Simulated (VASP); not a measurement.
A cell of AlN (wurtzite) near equilibrium:

```yaml
crystal:
  lattice:
    - [1.56475, -2.71023, 0.00000]
    - [1.56475, 2.71023, 0.00000]
    - [0.00000, 0.00000, 5.01493]
  atoms:
    - { symbol: Al, position: [0.66667, 0.33333, 0.50012] }
    - { symbol: Al, position: [0.33333, 0.66667, 0.00012] }
    - { symbol: N, position: [0.66667, 0.33333, 0.88188] }
    - { symbol: N, position: [0.33333, 0.66667, 0.38188] }
```

The numbers are results of PBE GGA, VASP's PBE PAW potentials (set 64) (plane waves; VASP), not measurements.

```
run               ΔE (meV/atom)     σxx    σyy    σzz  largest shear component, with its sign (GPa)
----------------  -------------  ------  -----  -----  --------------------------------------------
as it is                    0.0   -0.20  -0.20  -0.14                                          0.00
after one change           10.7  -10.70  -3.82  -2.86                                          0.00
```
Stress is in GPa, positive when the cell is compressed.

Q: What was changed between the two runs?
A) uniaxial strain of +3.0 % along x with the ions relaxed
B) isotropic strain of -4.0 % with the ions relaxed
C) shear strain γ_xz = +0.5 %
D) uniaxial strain of -1.5 % along z

A: A, uniaxial strain of +3.0 % along x with the ions relaxed

The compound is AlN in the wurtzite structure.
